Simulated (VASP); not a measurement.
Output of a VASP run:

### OSZICAR
```
...
DAV:   3    -0.464972679488E+02   -0.10517E+02   -0.10068E+02  3143   0.102E+02
DAV:   4    -0.471588910233E+02   -0.66162E+00   -0.65918E+00  3237   0.250E+01
DAV:   5    -0.471850797572E+02   -0.26189E-01   -0.26176E-01  3341   0.399E+00    0.139E+01
DAV:   6    -0.354740612364E+02    0.11711E+02   -0.12358E+01  3635   0.458E+01    0.313E+00
DAV:   7    -0.363138147820E+02   -0.83975E+00   -0.59793E-01  2664   0.971E+00    0.210E+00
DAV:   8    -0.360932314316E+02    0.22058E+00   -0.39791E-01  2720   0.704E+00    0.992E-01
DAV:   9    -0.362653522384E+02   -0.17212E+00   -0.11886E-01  2369   0.379E+00    0.801E-01
DAV:  10    -0.362595753877E+02    0.57769E-02   -0.19407E-02  2900   0.125E+00    0.462E-01
DAV:  11    -0.362601477104E+02   -0.57232E-03   -0.14868E-02  2835   0.110E+00    0.178E-01
DAV:  12    -0.362602425778E+02   -0.94867E-04   -0.37748E-03  2949   0.619E-01    0.566E-02
DAV:  13    -0.362602744921E+02   -0.31914E-04   -0.49862E-04  3281   0.209E-01    0.606E-02
DAV:  14    -0.362604120562E+02   -0.13756E-03   -0.56411E-05  2964   0.797E-02    0.395E-02
DAV:  15    -0.362602922450E+02    0.11981E-03   -0.21208E-04  3047   0.139E-01    0.562E-03
DAV:  16    -0.362603140379E+02   -0.21793E-04   -0.23021E-05  3045   0.523E-02    0.764E-03
DAV:  17    -0.362603127563E+02    0.12815E-05   -0.10428E-06  1703   0.112E-02    0.443E-03
DAV:  18    -0.362603139898E+02   -0.12335E-05   -0.62246E-07  1142   0.921E-03    0.963E-04
DAV:  19    -0.362603119827E+02    0.20071E-05   -0.23758E-07  1112   0.700E-03    0.197E-03
DAV:  20    -0.362603130736E+02   -0.10909E-05   -0.17990E-07  1097   0.533E-03    0.128E-03
DAV:  21    -0.362603127682E+02    0.30538E-06   -0.41130E-08  1107   0.333E-03
   1 F= -.36260313E+02 E0= -.36260383E+02  d E =-.362603E+02
       N       E                     dE             d eps       ncg     rms          rms(c)
DAV:   1    -0.362610188325E+02   -0.70576E-03   -0.31204E-02  2334   0.267E+00    0.224E-01
DAV:   2    -0.362603012832E+02    0.71755E-03   -0.23767E-03  2813   0.676E-01    0.853E-02
DAV:   3    -0.362601909209E+02    0.11036E-03   -0.74357E-04  3728   0.336E-01    0.350E-02
DAV:   4    -0.362602370770E+02   -0.46156E-04   -0.52427E-05  2830   0.848E-02    0.212E-02
DAV:   5    -0.362602478466E+02   -0.10770E-04   -0.10963E-05  3580   0.289E-02    0.151E-02
DAV:   6    -0.362602565054E+02   -0.86588E-05   -0.19059E-05  3699   0.383E-02    0.665E-03
DAV:   7    -0.362602578119E+02   -0.13065E-05   -0.34844E-06  2307   0.219E-02    0.462E-03
DAV:   8    -0.362602572381E+02    0.57376E-06   -0.41267E-07  1107   0.777E-03
   2 F= -.36260257E+02 E0= -.36260325E+02  d E =0.555301E-04
       N       E                     dE             d eps       ncg     rms          rms(c)
DAV:   1    -0.362606852574E+02   -0.42745E-03   -0.14561E-02  2349   0.182E+00    0.152E-01
DAV:   2    -0.362603586227E+02    0.32663E-03   -0.11130E-03  2788   0.461E-01    0.582E-02
DAV:   3    -0.362603079774E+02    0.50645E-04   -0.34607E-04  3837   0.230E-01    0.237E-02
DAV:   4    -0.362603257429E+02   -0.17766E-04   -0.23704E-05  2754   0.562E-02    0.144E-02
DAV:   5    -0.362603277245E+02   -0.19816E-05   -0.49398E-06  3258   0.194E-02    0.103E-02
DAV:   6    -0.362603297156E+02   -0.19911E-05   -0.90183E-06  3621   0.258E-02    0.453E-03
DAV:   7    -0.362603281079E+02    0.16077E-05   -0.14158E-06  1729   0.144E-02    0.337E-03
DAV:   8    -0.362603284740E+02   -0.36604E-06   -0.22031E-07  1107   0.615E-03
   3 F= -.36260328E+02 E0= -.36260398E+02  d E =-.157057E-04
```

### OUTCAR
```
------------------------ aborting loop because EDIFF is reached ----------------------------------------
  FORCE on cell =-STRESS in cart. coord.  units (eV):
  Direction    XX          YY          ZZ          XY          YZ          ZX
  --------------------------------------------------------------------------------------
  Total        0.0010746      0.0010746      0.0010746      0.0000000     -0.0000000      0.0000000
  in kB        0.0802711      0.0802711      0.0802711      0.0000000     -0.0000000      0.0000000
  external PRESSURE =       0.0802711 kB  Pullay stress =       0.0000000 kB
  volume of cell :       21.45
      direct lattice vectors                 reciprocal lattice vectors
    -0.000000000  2.205267994  2.205267994    -0.226729813  0.226729813  0.226729813
     2.205267994 -0.000000000  2.205267994     0.226729813 -0.226729813  0.226729813
     2.205267994  2.205267994  0.000000000     0.226729813  0.226729813 -0.226729813
 POSITION                                       TOTAL-FORCE (eV/Angst)
 -----------------------------------------------------------------------------------
      0.00000      0.00000      0.00000         0.000000     -0.000000     -0.000000
      2.20527      2.20527      2.20527        -0.000000      0.000000      0.000000
 -----------------------------------------------------------------------------------
    total drift:                                0.000000     -0.000000     -0.000000
  FREE ENERGIE OF THE ION-ELECTRON SYSTEM (eV)
  ---------------------------------------------------
  free  energy   TOTEN  =       -36.2603284740 eV

  energy  without entropy=      -36.2605364217  energy(sigma->0) =      -36.26039779

 reached required accuracy - stopping structural energy minimisation
```
(Selected blocks of OUTCAR.)

POSCAR:
```
NbN
1
    0.0000000000     2.2058863265     2.2058863265
    2.2058863265    -0.0000000000     2.2058863265
    2.2058863265     2.2058863265    -0.0000000000
Nb N
1 1
Direct
  0.0000000000   0.0000000000   0.0000000000
  0.5000000000   0.5000000000   0.5000000000
```

**Question.** Write an INCAR and KPOINTS that could have produced this output.

**Answer.** One answer among several that fit: the input of the run itself, r2SCAN meta-GGA, plane waves, VASP's PBE PAW potentials (set 64).

**INCAR**
```
ALGO  =  Normal
EDIFF  =  1E-6
EDIFFG  =  -0.01
ENCUT  =  520
IBRION  =  2
ISIF  =  3
ISMEAR  =  1
LASPH  =  T
LCHARG  =  F
LMAXMIX  =  4
LMIXTAU  =  T
LREAL  =  F
LWAVE  =  F
METAGGA  =  R2SCAN
NELM  =  100
NSW  =  60
PREC  =  Accurate
SIGMA  =  0.1
SYSTEM  =  NbN
```

File KPOINTS:
```
kpoints
0
G
  13 13 13
0 0 0
```

POTCAR, in this order: Nb_sv N (PBE.64 set). Program: vasp_std.

The structure was generated: NbN was put into the rock salt type (Fm-3m), which need not be its known phase. This run relaxes it. Symmetry was kept, so distortions that lower it aren't found. The start is the result of an earlier pass. VASP warned that the highest band is occupied, so more bands are needed.
